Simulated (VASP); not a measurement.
A 1×1 slab of Al (fcc) (111) against its thickness and the width of the vacuum, ions relaxed. Calculation: PBE GGA, VASP's PBE PAW potentials (set 64) (plane waves; VASP).

Slab and bulk use different k-meshes, so the surface energy is good to a few per cent at best. With only 4 Å of vacuum, the six layers spread evenly over the cell on relaxation and close the gap. That leaves stretched bulk without a surface, so the table starts at 6 Å.

```tsv
slab and vacuum	surface energy (J/m²)	work function (eV)
6 layers, 6 Å	0.89	3.65
6 layers, 10 Å	0.86	4.03
2 layers, 15 Å	0.81	4.18
3 layers, 15 Å	0.81	3.94
4 layers, 15 Å	0.84	4.06
5 layers, 15 Å	0.85	4.11
6 layers, 15 Å	0.86	4.04
7 layers, 15 Å	0.87	4.03
9 layers, 15 Å	0.82	4.10
11 layers, 15 Å	0.88	4.06
13 layers, 15 Å	…	…
6 layers, 20 Å	0.86	4.04
6 layers, 30 Å	0.86	4.05
```

Q: Some entries are withheld; supply them.

A: 
- 13 layers, 15 Å, surface energy (J/m²): 0.86
- 13 layers, 15 Å, work function (eV): 4.01

Runs of the series that failed, ran out of time, didn't relax or are held back are left out.

The cell is a thin slab with vacuum, built from Al (fcc).
